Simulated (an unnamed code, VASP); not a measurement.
# WO2 in two plane-wave programs, part 2 of 2

Wanted: the spread between two codes on one cell, functional and k mesh. The cell is taken from a series of runs on this material, whose earlier steps may have relaxed, scaled, displaced or heated it; both programs get it as it stands.

VASP 6.6.1 and the unnamed code.

So far: The structure; VASP: zone-centre phonons, LDA, pair 1.

## 3. The unnamed code: zone-centre phonons, LDA, pair 1

Level of this step: the unnamed code beside VASP: Kohn-Sham DFT, plane waves, LDA (unnamed code).

The unnamed code runs on its PAW soft_1 files.

The same cell, functional (in two slightly different forms), mesh and smearing now go to the unnamed code, which takes its cutoff from its data sets.

File input.yaml:

```yaml
crystal:
  lattice:
    - [2.9401941449, 0.0, 0.0]
    - [-1.4700970725, 2.5462828215, 0.0]
    - [0.0, 0.0, 28.308]
  atoms:
    - { symbol: W, position: [0.0, 0.0, 0.3532570298] }
    - { symbol: O, position: [0.3333333333, 0.6666666667, 0.3933355668] }
    - { symbol: O, position: [0.6666666667, 0.3333333333, 0.3131784928] }
  periodic: [true, true, false]
kpoints:
  mp_grid: { grid: [18, 18, 1] }
hamiltonian:
  xc: lda
  pseudopotentials: { kind: paw, paw: { folder: soft_1 }, xc_functional: pbe }
scf:
  occupations: { method: methfessel_paxton, width: 0.2 }
output:
  eigenvalues: true
phonons:
  method: dfpt
```

Command:

```
$ dft run input.yaml --threads 4 --pin off --max-ram 16384MiB --backend cpu --events-out ev --progress --plain --runs-dir out
```

Numbers of over 12 decimals in the logs are rounded to 6 here.

Log:

```text
Warning: crystal.symmetry: narrowed to the stabiliser of the run's FFT grids — unitary ops 12 → 6. A phonons.method: dfpt run fills in the rows of the dynamical matrix that it does not solve by its symmetry operations, which is exact only for operations that map its FFT grids onto themselves: filled in by any other, the frequencies could depend on the order in which like atoms are typed, or, by more than the grids' own error, on where the crystal sits among the grids' points. Excluded: 6 operations. The run can therefore solve more perturbations, solve them on more k-points, or both, and cost more. [rest of the remark cut]
Engine: dft, x86_64-unknown-linux-gnu
Pseudopotentials: kind: paw
Pseudopotential: W, paw, valence charge 14, recommended cutoff 420 eV (normal), soft_1/W.paw
Pseudopotential: O, paw, valence charge 6, recommended cutoff 420 eV (normal), soft_1/O.paw
Functional definition: SPW92
  exchange = slater_x
  correlation = pw_c
Crystal: 3 atoms, lattice volume = 211.930 Å³
Basis set: ecut = 420 eV, 4103 PW (Γ), exchange–correlation on 40×40×384 points (8 copies of the dense FFT grid, shifted against one another)
Bands: 17, of which v1, the nominal top of the filled ones, is band 13 counted from 1 (12 counted from 0)
Symmetry: 12 space group operations
k-points: 91 of 324 (irreducible under 2 space group operations, time reversal used)
Non-local potential: W, projectors of the file, l = 0: 3, l = 1: 2, l = 2: 2, l = 3: 1
Non-local potential: O, projectors of the file, l = 0: 2, l = 1: 2, l = 2: 1
PAW form: soft (Blöchl's): semilocal exchange-correlation on the pseudo side does not see the compensation charge
PAW frozen core: W, regenerated for the run's functional, and the local potential with it (the file was generated under x = pbe(κ = 0.804, μ = 0.219515), c = pbe(β = 0.066725))
PAW frozen core: O, regenerated for the run's functional, and the local potential with it (the file was generated under x = pbe(κ = 0.804, μ = 0.219515), c = pbe(β = 0.066725))
PAW one-centre angular grid: W, 590 points (default); XC on 64 Gauss nodes
PAW one-centre angular grid: O, 110 points (default); XC on 64 Gauss nodes
Initial density: superposition of atomic densities (neutral atoms: chi_scale 0, normalization atom)
Initial wavefunctions: pseudopotential atomic-orbital guess
Functional: x = slater, c = lda
SCF iter   1: F=—  HF=-11243.346997 eV  |F-HF|=—  |Δ(HF+E_count)|=         —  Δρ=6.67e-2  dr2=1.03e1  ethr=3.10e-3  ⟨swp⟩=11.1  Hψ=13160  notcnv=0
preconditioner: auto → LDOS  [metal: Δε(μ)=0.055 eV  Ē_g=13.171 eV  σ=0.200 eV  W_gap=0.23  n_scr=16 (ndim 8)  ℏωp=10.8 eV  f_vac=0.802  D(μ)=1.18/eV (n_scr^D=8)  β→1.0]
SCF iter   2: F=—  HF=-11241.825740 eV  |F-HF|=—  |Δ(HF+E_count)|=    1.52e0  S|Δr|=    0.00e0  Δρ=5.33e-2  dr2=3.94e0  ethr=3.10e-3  ⟨swp⟩=5.6  Hψ=6351  notcnv=0
SCF iter   3: F=—  HF=-11240.925981 eV  |F-HF|=—  |Δ(HF+E_count)|=   9.00e-1  S|Δr|=    0.00e0  Δρ=8.44e-3  dr2=1.71e-1  ethr=3.10e-3  ⟨swp⟩=4.4  Hψ=5148  notcnv=0
SCF iter   4: F=—  HF=-11240.890662 eV  |F-HF|=—  |Δ(HF+E_count)|=   3.53e-2  S|Δr|=    0.00e0  Δρ=1.30e-3  dr2=2.52e-3  ethr=6.57e-4  ⟨swp⟩=2.7  Hψ=3107  notcnv=0
SCF iter   5: F=—  HF=-11240.891750 eV  |F-HF|=—  |Δ(HF+E_count)|=   1.09e-3  S|Δr|=    0.00e0  Δρ=3.16e-4  dr2=1.61e-4  ethr=9.68e-6  ⟨swp⟩=3.8  Hψ=3965  notcnv=0
SCF iter   6: F=—  HF=-11240.891859 eV  |F-HF|=—  |Δ(HF+E_count)|=   1.09e-4  S|Δr|=    0.00e0  Δρ=4.61e-5  dr2=2.71e-6  ethr=6.18e-7  ⟨swp⟩=3.7  Hψ=3349  notcnv=0
SCF iter   7: F=—  HF=-11240.891967 eV  |F-HF|=—  |Δ(HF+E_count)|=   1.08e-4  S|Δr|=    0.00e0  Δρ=1.12e-5  dr2=1.58e-7  ethr=1.04e-8  ⟨swp⟩=3.6  Hψ=3607  notcnv=0
SCF iter   8: F=—  HF=-11240.891969 eV  |F-HF|=—  |Δ(HF+E_count)|=   1.88e-6  S|Δr|=    0.00e0  Δρ=2.66e-6  dr2=1.95e-8  ethr=6.08e-10  ⟨swp⟩=3.7  Hψ=3725  notcnv=0
SCF iter   9: F=—  HF=-11240.891969 eV  |F-HF|=—  |Δ(HF+E_count)|=   7.79e-8  S|Δr|=    0.00e0  Δρ=5.00e-7  dr2=4.72e-10  ethr=7.50e-11  ⟨swp⟩=3.5  Hψ=3006  notcnv=0
SCF iter  10: F=-11240.891969 eV  HF=-11240.891969 eV  |F-HF|=6.00e-11  |Δ(HF+E_count)|=   5.44e-9  S|Δr|=    0.00e0  Δρ=7.86e-8  dr2=6.41e-12  ethr=1.00e-12  ⟨swp⟩=14.9  Hψ=16840  notcnv=0
SCF 1 converged in 10 iterations: F = -11240.891969 eV  dr2 = 6.41e-12
  greatest PAW one-centre occupation: 0.999 electrons in one spin orbital (limit 2), on the W atom at site 0 (counted from 0), in its partial waves of l = 0
DFPT response loops at Γ: preconditioner auto → none (partly filled bands, converged f_vac=0.815); β = 0.50; Broyden in place of MSR1
SCF converged after 10 iterations
Stability not checked: this state was not tested for a lower state beside it, because cold or Methfessel-Paxton smearing, or corrected tetrahedra, fill the levels in a way that the test cannot read (fill_not_monotonic; see scf.lower_state_search)
Free energy (F): -11240.891969 eV
Harris-Foulkes:  -11240.891969 eV  (|F-HF|=6.00e-11)
Internal energy: -11240.892254 eV  (E = F + TS)
E sigma→0 (E₀):  -11240.892040 eV
Entropy (-TS):   0.000286 eV (0.095 meV/atom)
Fermi energy:    -6.008891 eV
--- Per-component energies (eV) ---
  E_band       = -699.537219
  E_kinetic    = 754.830626
  E_local      = -50662.460018  (includes V_loc(G=0)·N_el)
  E_nonlocal   = 89.154792
  E_hartree    = 24891.688636
  E_xc         = -404.616871
  E_vxc        = -409.866585  (∫ρ·V_xc dr)
  E_paw        = -8626.923215  (= ΣΔE_a)
  E_vpaw       = -254.575069  (= ΣTr[D̂ρ^β])
  E_aug_tail   = 0.001767  (compensation charges beyond the density's cutoff)
  E_ewald      = 22716.954936
  E_core_change = 0.477092  (= ΣΔE_core)
  E_smearing   = 0.000286  (= −TS)
  E_closure    = -0.000000  (closes the sum)
  Σ components = -11240.891969   (vs F -11240.891969, Δ=0.00e0)
--- Band table (eV; the first three rows and the last of 91) ---
  k-point 0: bands = [... 9 lower, -10.4138, -9.7578, -9.7578, -6.5937, -6.5937, -4.9585, -2.6726, -1.3428]
  k-point 1: bands = [... 9 lower, -10.3327, -9.9774, -9.8465, -6.5826, -6.4809, -4.9505, -2.5174, -1.5267]
  k-point 2: bands = [... 9 lower, -10.5611, -10.1120, -10.0644, -6.5925, -6.1886, -4.9198, -2.1796, -1.7415]
  k-point 90: bands = [... 9 lower, -11.8015, -11.4045, -10.3403, -6.0407, -5.4541, -3.9723, -1.1469, -0.6554]
--- Phonons (Γ-DFPT): 6 representative perturbations + reference, on 91 of 324 k-points (Σ response iterations 34) ---
  ASR residual: 3.280e-5 → 0.000e0 eV/Å²; symmetrization residual: 9.948e-6 eV/Å²
  The last average, over the group as it would stand without the narrowing to the FFT grids, took up to 1.957e-7 eV/Å² of the zone centre's force constants
  ASR residual per site (eV/Å²): 3.28e-5 1.43e-5 1.46e-5
  Γ frequencies (cm⁻¹): 0.00 0.00 0.00 324.77 324.77 386.94 386.94 545.20 601.61
  non-analytic LO–TO correction: not included (Born effective charges unavailable; polar crystals: no LO–TO splitting at Γ)
```

Run time: 21 s. Hardware: 4 threads of AMD EPYC 9R45 (Zen 5), shared host; peak memory 1.3 GiB.

In the SCF lines HF is the Harris–Foulkes energy and dr2 the Hartree energy of the density residual, in eV; the loop may stop once dr2 is under the threshold and the program's other checks hold. Hψ counts applications of the Hamiltonian.

## 4. Comparison

Known differences besides the potentials themselves: the unnamed code cuts the interaction across the vacuum, VASP repeats the sheet without a dipole correction; the data sets hold 26 valence electrons in the unnamed code (on its PAW soft_1 files) and 18 in VASP; the cutoff is 420 eV in the unnamed code and 600 eV in VASP; VASP's log shows a relativistic correction to its local exchange, the unnamed code's none. Total energies have different zeros and are not compared.

The two programs side by side:

```tsv
quantity	unnamed code	VASP	difference
optical mode 1 to 2 (cm⁻¹)	324.8	335.9	-3.31 %
optical mode 3 to 4 (cm⁻¹)	386.9	401.3	-3.58 %
optical mode 5 (cm⁻¹)	545.2	551.8	-1.20 %
optical mode 6 (cm⁻¹)	601.6	611.9	-1.68 %
```

Modes are paired by rising frequency, not by their patterns, so a pair may set unlike modes beside each other; they are those without the splitting of longitudinal modes. Where the cell holds vacuum, a pressure given here is an average over it and none of the material.

## 5. VASP: zone-centre phonons, LDA, pair 2

Second derivatives magnify differences that forces hide, and they need a tight electronic threshold.

File INCAR:

```
SYSTEM = WO2
PREC = Accurate
ENCUT = 600
EDIFF = 1E-08
NELM = 120
ISMEAR = 1
SIGMA = 0.2
LREAL = .FALSE.
ALGO = Normal
GGA = PW92
NBANDS = 15
LASPH = .TRUE.
LORBIT = 11
LWAVE = .FALSE.
LCHARG = .FALSE.
ISIF = 2
IBRION = 8
GGA_COMPAT = .FALSE.
NELMDL = -8
KPAR = 2
```

File POSCAR:

```
WO2
1.0
    2.9687397191      0.0000000000      0.0000000000
   -1.4843698596      2.5710040139      0.0000000000
    0.0000000000      0.0000000000     28.3080000000
W O
1 2
Direct
    0.0000000000      0.0000000000      0.3532570298
    0.3333333333      0.6666666667      0.3927377283
    0.6666666667      0.3333333333      0.3137763313
```

File KPOINTS:

```
Automatic mesh
0
Gamma
18 18 1
0 0 0
```

PAW data sets: W and O (LDA family, release 64).

Command:

```
$ mpirun -np 2 vasp_std
```

Log:

```text
[banner, memory and clock lines left out]
running    2 mpi-ranks, on    1 nodes
[...]
[... a notice as in an earlier step ...]

 LDA part: xc-table for (Slater(with rela. corr.)+PW92), standard interpolation
 POSCAR, INCAR and KPOINTS ok, starting setup
[...]
entering main loop
       N       E                     dE             d eps       ncg     rms          rms(c)
DAV:   1     0.173034777978E+03    0.17303E+03   -0.69502E+03  1142   0.981E+02
DAV:   2    -0.106340955446E+02   -0.18367E+03   -0.17005E+03  1924   0.207E+02
DAV:   3    -0.346595823019E+02   -0.24025E+02   -0.23699E+02  1580   0.975E+01
DAV:   4    -0.351018673878E+02   -0.44229E+00   -0.43893E+00  1460   0.155E+01
[...]
DAV:  27    -0.302857933570E+02   -0.51279E-07   -0.71807E-10  1080   0.996E-05    0.237E-05
DAV:  28    -0.302857933672E+02   -0.10185E-07   -0.72060E-11  1094   0.508E-05    0.173E-05
DAV:  29    -0.302857933711E+02   -0.39195E-08    0.19224E-11  1199   0.293E-05
   1 F= -.30285793E+02 E0= -.30285396E+02  d E =-.119205E-02
[...]
RMM:   9    -0.349160781752E+00   -0.24540E-06    0.17390E-07  8948   0.151E-04    0.362E-05
RMM:  10    -0.349160830537E+00   -0.48785E-07   -0.88022E-09  8841   0.463E-05    0.201E-05
RMM:  11    -0.349160828099E+00    0.24379E-08    0.10273E-08  9268   0.188E-05    0.250E-06
 first order change of Fermi-energy   0.41924E-04
 force on displaced ion       2 direction 1 :  -6.943  -0.054   0.034
 Linear response progress:
  Degree of freedom:   4/  4
       N       E                     dE             d eps       ncg     rms          rms(c)
RMM:   1    -0.407150758927E+00   -0.40715E+00    0.25228E-01  2203   0.427E+00
RMM:   2    -0.396105954415E+00    0.11045E-01   -0.67492E-03  1685   0.702E-01    0.552E-01
RMM:   3    -0.396431080676E+00   -0.32513E-03   -0.15938E-03  1886   0.267E-01    0.317E-01
RMM:   4    -0.397534524746E+00   -0.11034E-02   -0.76188E-04  1717   0.179E-01    0.113E-01
[...]
RMM:  19    -0.397106359840E+00    0.16162E-07   -0.41654E-09  1922   0.263E-05    0.123E-06
RMM:  20    -0.397106345886E+00    0.13954E-07    0.40635E-09  1820   0.149E-05    0.822E-07
RMM:  21    -0.397106335998E+00    0.98886E-08   -0.23843E-09  1808   0.118E-05    0.254E-07
 first order change of Fermi-energy  -0.25313E+01
 force on displaced ion       2 direction 3 :  -0.000  -0.000 -17.581
 Linear response finished
```

From OUTCAR (step 5):

```text
  Total       -3.2298973     -3.2298973      0.1118752      0.0000000      0.0000000      0.0000000
  in kB      -23.9505358    -23.9505358      0.8295839      0.0000000      0.0000000      0.0000000
  external PRESSURE =     -15.6904959 kB  Pullay stress =       0.0000000 kB

 POSITION                                       TOTAL-FORCE (eV/Angst)
 -----------------------------------------------------------------------------------
      0.00000      0.00000     10.00000        -0.000000     -0.000000     -0.000000
     -0.00000      1.71400     11.11762        -0.000000     -0.000000      0.088074
      1.48437      0.85700      8.88238         0.000000      0.000000     -0.088074
 -----------------------------------------------------------------------------------
    total drift:                                0.000000      0.000000     -0.000036

[... 1 part as in an earlier step ...]

[... 1 further part left out ...]
```

## 6. The unnamed code: zone-centre phonons, LDA, pair 2

The same cell, functional (in two slightly different forms), mesh and smearing now go to the unnamed code, which takes its cutoff from its data sets.

The cell is taken from a series of runs on this material, whose earlier steps may have relaxed, scaled, displaced or heated it; both programs get it as it stands.

input.yaml, the sections that differ from step 3:

```yaml
crystal:
  lattice:
    - [2.9687397191, 0.0, 0.0]
    - [-1.4843698596, 2.5710040139, 0.0]
    - [0.0, 0.0, 28.308]
  atoms:
    - { symbol: W, position: [0.0, 0.0, 0.3532570298] }
    - { symbol: O, position: [0.3333333333, 0.6666666667, 0.3927377283] }
    - { symbol: O, position: [0.6666666667, 0.3333333333, 0.3137763313] }
  periodic: [true, true, false]
# kpoints, hamiltonian, scf, output, phonons: as in step 3
```

Command:

```
$ dft run input.yaml --threads 4 --pin off --max-ram 16384MiB --backend cpu --events-out ev --progress --plain --runs-dir out
```

Log:

```text
[...]
Crystal: 3 atoms, lattice volume = 216.065 Å³
Basis set: ecut = 420 eV, 4127 PW (Γ), exchange–correlation on 40×40×384 points (8 copies of the dense FFT grid, shifted against one another)
Bands: 17, of which v1, the nominal top of the filled ones, is band 13 counted from 1 (12 counted from 0)
Symmetry: 12 space group operations
[...]
k-point 2: bands = [... 9 lower, -10.5301, -10.0487, -10.0453, -6.5305, -6.1580, -4.7732, -2.1921, -1.7086]
  k-point 90: bands = [... 9 lower, -11.6984, -11.3333, -10.2667, -5.9598, -5.3727, -4.1122, -1.1722, -0.7416]
[...]
ASR residual: 3.176e-5 → 0.000e0 eV/Å²; symmetrization residual: 1.357e-5 eV/Å²
[...]
ASR residual per site (eV/Å²): 3.18e-5 1.18e-5 1.16e-5
  Γ frequencies (cm⁻¹): 0.00 0.00 0.00 308.86 308.86 371.38 371.38 532.84 584.75
[...]
[key lines of the parts left out:]
SCF converged after 12 iterations
Free energy (F): -11240.833763 eV
Fermi energy:    -5.942512 eV
```

The job ended after 22 s (4 threads of AMD EPYC 9R45 (Zen 5), shared host; peak memory 1.3 GiB).

## 7. Comparison

What differs besides the data sets and the points named for the pairs above, as far as they apply: the data sets hold 26 valence electrons in the unnamed code (on its PAW soft_1 files) and 18 in VASP. Total energies have different zeros and are not compared.

The two programs side by side:

```tsv
quantity	unnamed code	VASP	difference
optical mode 1 to 2 (cm⁻¹)	308.9	319.7	-3.39 %
optical mode 3 to 4 (cm⁻¹)	371.4	386.3	-3.87 %
optical mode 5 (cm⁻¹)	532.8	538.5	-1.04 %
optical mode 6 (cm⁻¹)	584.8	592.3	-1.27 %
```

Modes are paired by rising frequency, not by their patterns, so a pair may set unlike modes beside each other; they are those without the splitting of longitudinal modes. Where the cell holds vacuum, a pressure given here is an average over it and none of the material.

## 8. Summary of results

```
r.m.s. difference of the optical zone-centre modes, each program's sorted by frequency (zone-centre phonons, LDA, pair 1) : 12 cm⁻¹
difference in optical mode 3 to 4 (zone-centre phonons, LDA, pair 1)                                                      : -3.6 %
r.m.s. difference of the optical zone-centre modes, each program's sorted by frequency (zone-centre phonons, LDA, pair 2) : 11 cm⁻¹
difference in optical mode 3 to 4 (zone-centre phonons, LDA, pair 2)                                                      : -3.9 %
```

What this shows: The r.m.s. difference of the optical zone-centre modes, each program's sorted by frequency is 12 cm⁻¹ (zone-centre phonons, LDA, pair 1). The data sets hold unlike numbers of valence electrons (26 in the unnamed code and 18 in VASP), so part of the differences may come from the potentials. Among the rows given in per cent, the largest difference of the zone-centre phonons, LDA, pair 1 pair is in optical mode 3 to 4, -3.6 %. Among the rows given in per cent, the largest difference of the zone-centre phonons, LDA, pair 2 pair is in optical mode 3 to 4, -3.9 %. Such differences can come from data sets, numerical settings and the points named under the comparisons, not from the functional's error against experiment.

[Lines on the potential files, build, host, timing and source positions are cut from VASP's logs without a mark.]

[Logs are printed without paths, hosts, clocks, repeated set-up lines and the standing remarks that a program may print on its own settings, such as how far it seeks lower states.]

[Hosts, paths, dates, database ids (printed as entryN), source tags and the programs' standing remarks are cut or masked in the printed files.]

[VASP runs that did not converge can be left out without a line of their own.]
